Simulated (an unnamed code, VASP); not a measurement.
# Cross-check of H86C89O17 (amorphous poly(ether ketone) with methanol at 300 K) between VASP and the unnamed code, part 2 of 2

Aim: how closely do two programs agree when they are given the same cell, functional and k mesh? Of the first pair: The structure shown is the start of the unnamed-code relaxation below; VASP solves that cell, so the two are compared at the walk's first step.

VASP 6.6.1 and the unnamed code.

So far. Step 3 (VASP: single point, PBE with D4, start cell, pair 1): The run ends at a pressure of 4.25 GPa, with forces up to 1.5 eV/Å. Step 6 (VASP: single point, PBE with D4, relaxed atoms in a …): The run ends at a pressure of 0.29 GPa, with forces up to 0.44 eV/Å.

## (7) Comparison

What differs besides the data sets and the points named for the pairs above, as far as they apply: the cutoff is 420 eV in the unnamed code and 600 eV in VASP (PREC = Accurate, projectors in real space). Total energies have different zeros and are not compared.

The two programs side by side:

| quantity | unnamed code | VASP | difference |
| --- | --- | --- | --- |
| pressure (GPa) | 0.23 | 0.29 | -0.07 |
| gap on the k mesh (eV) | 2.427 | 2.422 | +0.005 |

Forces on 7 of the 192 atoms, those with the largest forces and the largest differences (eV/Å; atoms numbered as in POSCAR):

| atom | unnamed code x, y, z | VASP x, y, z |
| --- | --- | --- |
| C8 | -0.005, -0.002, 0.000 | -0.185, 0.165, 0.336 |
| C36 | 0.003, -0.001, -0.003 | -0.187, -0.340, -0.103 |
| O90 | 0.002, 0.000, -0.001 | 0.189, -0.177, -0.352 |
| O92 | -0.002, -0.002, -0.002 | -0.097, -0.401, -0.041 |
| O94 | 0.001, 0.000, 0.001 | 0.206, 0.361, 0.104 |
| O98 | 0.000, -0.001, -0.001 | -0.026, -0.072, -0.404 |
| O100 | 0.000, 0.001, 0.001 | -0.290, 0.020, 0.316 |

The forces differ by 66 meV/Å r.m.s., where the r.m.s. force is 0.002 eV/Å in the unnamed code and 0.066 eV/Å in VASP: the atoms lie near their places of rest in the unnamed code, so a percentage would say little (all taken over all components). A gap on the mesh is an upper bound, since the band edges may lie between its points.

## (8) the unnamed code: relaxation, PBE with D4

This run makes the geometry at which the two programs are then compared. The cell compared in this pair holds 1951.88 Å³, against 1893.32 Å³ for the pair before.

The structure compared here is the end of the unnamed-code relaxation.

Input file input.yaml:

```yaml
crystal:
  lattice:
    - [12.76779, 0.0, 0.0]
    - [0.0, 12.76779, 0.0]
    - [0.0, 0.0, 12.76779]
  atoms:
    - { symbol: C, position: [0.53841, 0.45886, 0.48609] }
    - { symbol: C, position: [0.62789, 0.39636, 0.51174] }
    - { symbol: C, position: [0.62055, 0.31674, 0.58205] }
    - { symbol: C, position: [0.70508, 0.26262, 0.62086] }
    - { symbol: C, position: [0.80154, 0.28782, 0.58186] }
    - { symbol: C, position: [0.80905, 0.36311, 0.49938] }
    - { symbol: C, position: [0.72215, 0.41797, 0.4633] }
    - { symbol: C, position: [0.8951, 0.22015, 0.59847] }
    - { symbol: O, position: [0.96671, 0.21752, 0.53444] }
    - { symbol: C, position: [0.91072, 0.16472, 0.69439] }
    - { symbol: C, position: [0.87761, 0.19678, 0.79256] }
    - { symbol: C, position: [0.89681, 0.13837, 0.88328] }
    - { symbol: C, position: [0.95924, 0.04831, 0.87939] }
    - { symbol: C, position: [0.99766, 0.01998, 0.78144] }
    - { symbol: C, position: [0.97315, 0.0774, 0.68779] }
    - { symbol: O, position: [0.98956, 0.99189, 0.96928] }
    - { symbol: C, position: [0.91015, 0.9578, 0.03349] }
    - { symbol: C, position: [0.90284, 0.00788, 0.1289] }
    - { symbol: C, position: [0.82449, 0.97867, 0.20203] }
    - { symbol: C, position: [0.75795, 0.89512, 0.17307] }
    - { symbol: C, position: [0.76033, 0.84974, 0.07129] }
    - { symbol: C, position: [0.83387, 0.8841, 0.00305] }
    - { symbol: C, position: [0.68988, 0.83891, 0.25031] }
    - { symbol: O, position: [0.6569, 0.74838, 0.2327] }
    - { symbol: C, position: [0.68197, 0.87684, 0.35803] }
    - { symbol: C, position: [0.70285, 0.8102, 0.44334] }
    - { symbol: C, position: [0.68502, 0.8453, 0.5409] }
    - { symbol: C, position: [0.67233, 0.95196, 0.56222] }
    - { symbol: C, position: [0.63541, 0.00923, 0.47967] }
    - { symbol: C, position: [0.63826, 0.97337, 0.38092] }
[... 156 atom lines left out ...]
    - { symbol: C, position: [0.1849, 0.08118, 0.12981] }
    - { symbol: O, position: [0.16198, 0.1833, 0.09389] }
    - { symbol: H, position: [0.20227, 0.02019, 0.06663] }
    - { symbol: H, position: [0.12816, 0.04894, 0.18583] }
    - { symbol: H, position: [0.2612, 0.08558, 0.17383] }
    - { symbol: H, position: [0.22879, 0.20534, 0.06692] }
kpoints:
  mp_grid: { grid: [1, 1, 1] }
hamiltonian:
  xc: pbe
  dispersion: d4
scf:
  occupations: { method: fixed }
output:
  forces: true
relax:
  f_tol: 0.05
  max_steps: 150
  cell: {}
```

Command:

```bash
$ dft run input.yaml --threads 4 --pin off --max-ram 8192MiB --backend cpu --events-out ev --progress --plain --runs-dir out
```

Numbers of over 12 decimals in the logs are rounded to 6 here.

The program printed:

```text
[...]
Crystal: 192 atoms, lattice volume = 2081.360 Å³
Basis set: ecut = 420 eV, 40651 PW (Γ), exchange–correlation on 180×180×180 points (8 copies of the dense FFT grid, shifted against one another)
Bands: 464, of which v1, the nominal top of the filled ones, is band 272 counted from 1 (271 counted from 0)
Symmetry: 1 space group operations
[...]
k-points: 1
[...]
- { symbol: C, position: [0.837370, 0.582787, 0.110342] }
    - { symbol: O, position: [0.784226, 0.555986, 0.208708] }
[...]
- { symbol: C, position: [0.090171, 0.422356, 0.915064] }
    - { symbol: O, position: [0.062040, 0.524437, -0.044936] }
[...]
- { symbol: C, position: [0.181995, 0.052890, 0.118605] }
    - { symbol: O, position: [0.126488, 0.149386, 0.088792] }
    - { symbol: H, position: [0.194750, 0.00104505, 0.050387] }
    - { symbol: H, position: [0.132782, 0.00829126, 0.177995] }
    - { symbol: H, position: [0.260015, 0.069823, 0.154473] }
    - { symbol: H, position: [0.182186, 0.194705, 0.055164] }
```

It took 12 min on 4 threads of Intel Xeon Platinum 8275CL at 3.00GHz (Skylake/Cascade Lake), shared host; peak memory 2.6 GiB.

## (9) VASP: single point, PBE with D4, relaxed cell, pair 3

The same cell, functional and mesh now go to VASP, with its own data sets.

Input file INCAR:

```
SYSTEM = H86C89O17
PREC = Accurate
ENCUT = 600
EDIFF = 1E-06
NELM = 120
ISMEAR = 0
SIGMA = 0.01
LREAL = Auto
ALGO = Normal
GGA = PE
IVDW = 13
NBANDS = 416
LORBIT = 11
LWAVE = .FALSE.
LCHARG = .FALSE.
ISIF = 2
LASPH = .TRUE.
GGA_COMPAT = .FALSE.
EFERMI = MIDGAP
NCORE = 4
```

Input file POSCAR:

```
H86C89O17
1.0
   12.4792590000      0.0287920000      0.0636880000
    0.0287920000     12.4573040000      0.2178720000
    0.0636880000      0.2178720000     12.5598700000
C O H
89 17 86
Direct
    0.6037200000      0.5204100000      0.4894800000
    0.6780000000      0.4276100000      0.5121500000
    0.6581300000      0.3564500000      0.5990400000
    0.7273600000      0.2715400000      0.6236700000
    0.8185700000      0.2540200000      0.5600800000
    0.8374900000      0.3236900000      0.4716600000
    0.7689800000      0.4096100000      0.4483800000
    0.8923700000      0.1602600000      0.5760500000
    0.9122900000      0.1123600000      0.6847400000
    0.8923900000      0.1665700000      0.7792900000
    0.9133100000      0.1175500000      0.8781200000
    0.9552200000      0.0133500000      0.8830500000
    0.9796400000      0.9589500000      0.7903300000
    0.9576300000      0.0087700000      0.6922600000
    0.8967800000      0.9453900000      0.0527100000
    0.9029500000      0.9916200000      0.1519300000
    0.8317700000      0.9590200000      0.2326200000
    0.7553000000      0.8794500000      0.2150100000
    0.7455700000      0.8396600000      0.1121400000
    0.8153000000      0.8727300000      0.0307400000
    0.6999400000      0.8231100000      0.3059900000
    0.6841600000      0.8774200000      0.4080100000
    0.7006000000      0.8179600000      0.5033300000
    0.6897000000      0.8642100000      0.6021000000
    0.6574900000      0.9721200000      0.6059800000
    0.6382300000      0.0320800000      0.5112200000
    0.6531000000      0.9856500000      0.4134700000
    0.6777900000      0.9715500000      0.7948100000
    0.2828100000      0.8848900000      0.7713200000
    0.3282500000      0.8772900000      0.8813600000
[... 156 atom lines left out ...]
    0.0263900000      0.3627200000      0.9305500000
    0.0573900000      0.5156700000      0.0333700000
    0.1947500000      0.0010500000      0.0503900000
    0.1327800000      0.0082900000      0.1779900000
    0.2600200000      0.0698200000      0.1544700000
    0.1821900000      0.1947100000      0.0551600000
```

Input file KPOINTS:

```
Automatic mesh
0
Gamma
1 1 1
0 0 0
```

The projector-augmented-wave data sets are C, O and H (PBE family, release 64).

Command:

```bash
$ mpirun -np 16 vasp_gam
```

The program printed:

```text
[... set-up lines as in an earlier step ...]
 entering main loop
       N       E                     dE             d eps       ncg     rms          rms(c)
DAV:   1     0.407113235843E+04    0.40711E+04   -0.31190E+05   840   0.137E+03
DAV:   2    -0.866499344885E+03   -0.49376E+04   -0.46403E+04  1032   0.304E+02
DAV:   3    -0.132330935613E+04   -0.45681E+03   -0.45132E+03  1040   0.928E+01
DAV:   4    -0.133434609442E+04   -0.11037E+02   -0.10991E+02  1040   0.160E+01
[...]
DAV:  17    -0.122945304748E+04    0.91928E-05   -0.14570E-05  1008   0.106E-02    0.704E-03
DAV:  18    -0.122945304549E+04    0.19909E-05   -0.11104E-05  1016   0.827E-03    0.539E-03
DAV:  19    -0.122945304520E+04    0.28378E-06   -0.54743E-06  1040   0.538E-03
   1 F= -.12422047E+04 E0= -.12422047E+04  d E =0.000000E+00
```

Parts of OUTCAR (step 9):

```text
  FREE ENERGIE OF THE ION-ELECTRON SYSTEM (eV)
  ---------------------------------------------------
  free  energy   TOTEN  =     -1242.2046778716 eV

  energy  without entropy=    -1242.2046778716  energy(sigma->0) =    -1242.20467787
```

The run ends at a pressure of 0.06 GPa, with forces up to 0.44 eV/Å.

## (10) Differences

The two programs side by side:

| quantity | unnamed code | VASP | difference |
| --- | --- | --- | --- |
| pressure (GPa) | -0.01 | 0.06 | -0.06 |
| gap on the k mesh (eV) | 2.440 | 2.435 | +0.005 |

Forces on 7 of the 192 atoms, those with the largest forces and the largest differences (eV/Å; atoms numbered as in POSCAR):

| atom | unnamed code x, y, z | VASP x, y, z |
| --- | --- | --- |
| C8 | 0.019, 0.013, -0.004 | -0.172, 0.180, 0.330 |
| C36 | -0.002, 0.009, -0.004 | -0.189, -0.333, -0.106 |
| O90 | -0.005, -0.005, 0.003 | 0.194, -0.178, -0.351 |
| O92 | 0.001, -0.005, 0.002 | -0.095, -0.409, -0.041 |
| O94 | 0.001, -0.002, 0.001 | 0.202, 0.362, 0.106 |
| O98 | 0.006, -0.001, 0.002 | -0.026, -0.070, -0.395 |
| O100 | 0.012, 0.004, -0.008 | -0.278, 0.004, 0.309 |

The forces differ by 66 meV/Å r.m.s., where the r.m.s. force is 0.004 eV/Å in the unnamed code and 0.065 eV/Å in VASP: the atoms lie near their places of rest in the unnamed code, so a percentage would say little (all taken over all components). A gap on the mesh is an upper bound, since the band edges may lie between its points.

## (11) What came out

```yaml
r_m_s_force_difference_single_point_pbe_with_d4_start_cell_pair_1: 27 % of the r.m.s. force
r_m_s_force_difference_single_point_pbe_with_d4_relaxed_atoms_in_a_fixed_cell_pair_2: 66 meV/Å
r_m_s_force_difference_single_point_pbe_with_d4_relaxed_cell_pair_3: 66 meV/Å
```

The r.m.s. force difference is 27 % of the r.m.s. force (single point, PBE with D4, start cell, pair 1), beyond the 3 % picked in this series as the mark of a large difference. What causes the difference of the single point, PBE with D4, start cell, pair 1 pair stays open here. What causes the difference of the single point, PBE with D4, relaxed atoms in a fixed cell, pair 2 pair stays open here. What causes the difference of the single point, PBE with D4, relaxed cell, pair 3 pair stays open here. 1 further pair of this series is not shown here. How closely two codes agree says nothing of how well the functional describes the real material.

[Lines on the potential files, build, host, timing and source positions are cut from VASP's logs without a mark.]

[Logs are printed without paths, hosts, clocks, repeated set-up lines and the standing remarks that a program may print on its own settings, such as how far it seeks lower states.]

[Hosts, paths, dates, database ids (printed as entryN), source tags and the programs' standing remarks are cut or masked in the printed files.]

[VASP runs that did not converge can be left out without a line of their own.]
